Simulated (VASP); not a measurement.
# Converging a slab model of Au(110), part 2 of 2

Wanted: the error that each setting leaves in the work function or ionisation potential of Au(110).

VASP 6.6.1, plane waves and PAW; the level of theory is named at each step.

So far, highest filled level below the vacuum (eV): step 2 (the base run, PBE) 4.98; step 12 (a lower cutoff, ENCUT 280, PBE) 4.97; step 13 (another smearing width, SIGMA 0.02, PBE) 4.98; step 14 (another smearing width, SIGMA 0.4, PBE) 4.95; step 15 (another level, functional LDA, disp none) 5.39.

## (18) Another level, functional optB88-vdW, disp nonlocal

This step: optB88-vdW; plane waves and PAW (Au) (VASP 6.6.1).

The input, INCAR:

```
SYSTEM = Au
PREC = Normal
ENCUT = 350
EDIFF = 1E-06
NELM = 120
ISMEAR = 1
SIGMA = 0.1
LREAL = .FALSE.
ALGO = Normal
GGA = BO
AGGAC = 0
LUSE_VDW = .TRUE.
PARAM1 = 0.1833333333
PARAM2 = 0.22
LASPH = .TRUE.
NBANDS = 47
LORBIT = 11
LWAVE = .FALSE.
LCHARG = .FALSE.
KPAR = 4
IDIPOL = 3
LDIPOL = .TRUE.
DIPOL = 0.5 0.5 0.5
LVHAR = .TRUE.
LVACPOTAV = .TRUE.
```

The input, POSCAR:

```
Au
1.0
    4.0800000000      0.0000000000      0.0000000000
    0.0000000000      2.8849956672      0.0000000000
    0.0000000000      0.0000000000     26.6549870017
Au
7
Direct
    0.0000000000      0.0000000000      0.3376478855
    0.5000000000      0.5000000000      0.3917652570
    0.0000000000      0.0000000000      0.4458826285
    0.5000000000      0.5000000000      0.5000000000
    0.0000000000      0.0000000000      0.5541173715
    0.5000000000      0.5000000000      0.6082347430
    0.0000000000      0.0000000000      0.6623521145
```

The input, KPOINTS:

```
Automatic mesh
0
Gamma
6 9 1
0 0 0
```

Potentials, in the order of the species: Au (PBE family, release 64).

On the command line:

```sh
$ mpirun -np 4 vasp_std
```

Wall time 2.9 min (4 MPI ranks of AMD EPYC 7R43, shared host); peak memory 1.8 GiB; 11 min of CPU time.

Against the base run its depth below the vacuum changes by +0.32 eV.

## (19) Another level, functional r2SCAN, disp none

This step: r2SCAN; plane waves and PAW (Au) (VASP 6.6.1).

INCAR, as its differences from that of step 18:

```diff
@@ -9,7 +9,3 @@
 ALGO = Normal
-GGA = BO
-AGGAC = 0
-LUSE_VDW = .TRUE.
-PARAM1 = 0.1833333333
-PARAM2 = 0.22
+METAGGA = R2SCAN
 LASPH = .TRUE.
```

POSCAR is that of step 18.

KPOINTS is that of step 18.

On the command line:

```sh
$ mpirun -np 4 vasp_std
```

Elapsed: 3.2 min, on 4 MPI ranks; peak memory 0.92 GiB; 13 min of CPU time.

Against the base run its depth below the vacuum changes by +0.01 eV.

## (20) Side by side

Times are for 4 MPI ranks of AMD EPYC 7R43, shared host. Results by setting:

| no. | functional | highest filled level below the vacuum (eV) | time | memory (GiB) |
| --- | --- | --- | --- | --- |
| 1 | LDA | 5.388 | 49 s | 0.78 |
| 2 | PBEsol | 5.105 | 50 s | 0.86 |
| 3 | RPBE | 4.800 | 49 s | 0.88 |
| 4 | optB88-vdW | 5.299 | 2.9 min | 1.8 |
| 5 | r2SCAN | 4.995 | 3.2 min | 0.92 |

## (21) With spin orbit coupling

This step: PBE, spin-orbit coupling; plane waves and PAW (Au) (VASP 6.6.1).

For heavy elements spin-orbit coupling shifts the highest filled levels.

INCAR, as its differences from that of step 19:

```diff
@@ -9,5 +9,10 @@
 ALGO = Normal
-METAGGA = R2SCAN
+GGA = PE
+LNONCOLLINEAR = .TRUE.
+MAGMOM = 0 0 0 0 0 0 0 0 0 0 0 0 0 0 0 0 0 0 0 0 0
+NBANDS = 94
+GGA_COMPAT = .FALSE.
 LASPH = .TRUE.
-NBANDS = 47
+LSORBIT = .TRUE.
+LMAXMIX = 4
 LORBIT = 11
```

POSCAR is that of step 19.

KPOINTS is that of step 19.

On the command line:

```sh
$ mpirun -np 4 vasp_ncl
```

The job ended after 3.7 min (4 MPI ranks; peak memory 2.4 GiB).

LASPH is switched on together with spin-orbit coupling, so the change from the scalar run holds both.

Numbers from this step:

| Quantity | Value |
| --- | --- |
| free energy (TOTEN) | -23.08 eV |
| energy at zero smearing | -23.08 eV |
| Fermi energy | 0.4675 eV |
| vacuum levels | 5.456, 5.456 eV |
| work functions of the upper and lower face | 4.989, 4.989 eV |
| highest filled level below the vacuum | 4.989 eV |

The spin moment in the PAW sphere vanishes on all atoms.

Against the base run its depth below the vacuum changes by +0.01 eV.

## (22) The ladder

Times are for 4 MPI ranks of AMD EPYC 7R43, shared host. The runs compared:

| no. | run | electronic cycles | bands | free energy (TOTEN) (eV) | eigenvalues first band | highest filled level below the vacuum (eV) | time | memory (GiB) |
| --- | --- | --- | --- | --- | --- | --- | --- | --- |
| 1 | base run | 20 | 47 | -21.10 | 28 | 4.981 | 57 s | 0.92 |
| 2 | series over the cutoff | 16 | 47 | -20.94 | 28 | 5.000 | 18 s | 0.55 |
| 3 | series over the cutoff | 20 | 47 | -21.16 | 28 | 4.969 | 35 s | 0.71 |
| 4 | series over the smearing | 21 | 47 | -21.10 | 28 | 4.979 | 51 s | 0.91 |
| 5 | series over the smearing | 20 | 47 | -21.11 | 28 | 4.948 | 49 s | 0.9 |
| 6 | with spin orbit coupling | 22 | 94 | -23.08 | 67 | 4.989 | 3.7 min | 2.4 |

## (23) All runs together

This step: slab, study of settings, base PBE; plane waves and PAW (VASP 6.6.1).

Derived from the runs above.

Numbers from this step:

```
highest filled level below the vacuum : 4.981 eV
```

Energies of other functionals are not comparable and are left out. All runs:

| change from the base run | level below the vacuum (eV) | shift (eV) | energy change (meV/atom) | core seconds |
| --- | --- | --- | --- | --- |
| base | 4.981 | 0 | 0 | 228 |
| mesh 3 x 3 | 4.967 | -0.014 | -71.2 | 64 |
| mesh 3 x 6 | 5.07 | 0.089 | 29.1 | 92 |
| mesh 9 x 12 | 4.941 | -0.04 | 4 | 364 |
| vacuum 5 A | - | - | 9 | 84 |
| vacuum 8 A | 4.929 | -0.052 | 1.1 | 112 |
| vacuum 24 A | 4.983 | 0.002 | -0.1 | 232 |
| cutoff 210 eV | 5 | 0.019 | 22.8 | 71.2 |
| cutoff 280 eV | 4.969 | -0.012 | -8.5 | 140 |
| smearing 0.02 eV | 4.979 | -0.002 | 0.2 | 204 |
| smearing 0.4 eV | 4.948 | -0.033 | -0.8 | 196 |
| LDA | 5.388 | 0.407 | - | 196 |
| PBEsol | 5.105 | 0.124 | - | 200 |
| RPBE | 4.8 | -0.181 | - | 196 |
| optB88-vdW | 5.299 | 0.318 | - | 684 |
| r2SCAN | 4.995 | 0.014 | - | 772.4 |
| spin-orbit coupling | 4.989 | 0.007 | - | 876.4 |

## (24) Outcome

- highest filled level below the vacuum: 4.98 eV

The base run puts the highest filled level 4.98 eV below the vacuum at the upper face. Among the meshes tried the largest shift is 0.09 eV (mesh 3 x 6, at 0.40 times the cost). Among the vacuum widths the largest shift is -0.05 eV (vacuum 8 A, at 0.49 times the cost). Among the lower cutoffs the largest shift is 0.02 eV (cutoff 210 eV, at 0.31 times the cost). Among the smearing widths the largest shift is -0.03 eV (smearing 0.4 eV, at 0.86 times the cost). With vacuum 5 A the program printed no vacuum level, so no level is given there, and the line on vacuum widths holds for the others alone. The densest mesh still moves the level by -0.04 eV, so the base mesh is converged no better than that. The functionals span 0.59 eV, from RPBE to LDA. Where the program printed no vacuum level, the number is read from the planar average about a third of the way across the gap. The program warns that it found no field-free region at its default tolerance, also in runs whose level could not be checked against a flat part of the potential; that adds doubt to those levels. The thickness of the slab was not varied, and the small cell can't reconstruct. The run with spin-orbit coupling also switches on LASPH, which the base run lacks. Costs come from a shared host, and the base run also writes a finer density of states, so small ratios mean little. All runs hold the atoms as cut and share one family of PAW data sets, so relaxation and each functional's own lattice are left out. LASPH is on in the runs with optB88-vdW and r2SCAN and off in those with LDA, PBE, PBEsol and RPBE, so these rows differ in more than the functional.

[Lines on the potential files, build, host, timing and source positions are cut from VASP's logs without a mark.]

[Logs are printed without paths, hosts, clocks, repeated set-up lines and the standing remarks that a program may print on its own settings, such as how far it seeks lower states.]

[Hosts, paths, dates, database ids (printed as entryN), source tags and the programs' standing remarks are cut or masked in the printed files.]

[In band tables of VASP the shares of atoms and orbitals are scaled to a sum of 1 inside the atoms' spheres.]

[Runs that stopped without an error message from VASP are left out.]
